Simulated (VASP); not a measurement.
Data:

```xyz
3
Lattice="3.5545 0.0000 0.0000 -1.7773 3.0783 0.0000 0.0000 0.0000 21.4959" Properties=species:S:1:pos:R:3 pbc="T T T"
Mo     1.7773     1.0261    10.7480
Te     0.0000     2.0522     8.9384
Te     0.0000     2.0522    12.5575
```

All values below come from PBE GGA, VASP's PBE PAW potentials (set 64) (plane waves; VASP 6.6.1). Settings: 400 eV cut-off, Gaussian smearing of 0.050 eV, potentials Mo_sv Te.

The cell holds a wide vacuum, so values per volume refer to the whole cell. Unless said otherwise, spin-orbit coupling is left out, though it shifts the bands of the heavy elements here.

### Question
Give the energies of bands 7 to 16 at the high-symmetry points, in eV from the valence-band maximum.

### Answer

```
band      Γ      M      K
----  -----  -----  -----
7     -4.91  -5.33  -4.44
8     -1.71  -4.48  -4.31
9     -1.64  -3.28  -3.75
10    -1.64  -2.26  -2.90
11    -0.87  -1.61  -2.90
12    -0.87  -0.73  -1.71
13    -0.45  -0.31   0.00
14     3.05   1.40   1.08
15     3.05   1.73   1.88
16     3.32   3.26   2.50
```

The gap is direct, 1.08 eV, from the valence maximum at K to the conduction minimum at K.

The cell is a sheet with vacuum, built from a generated structure.
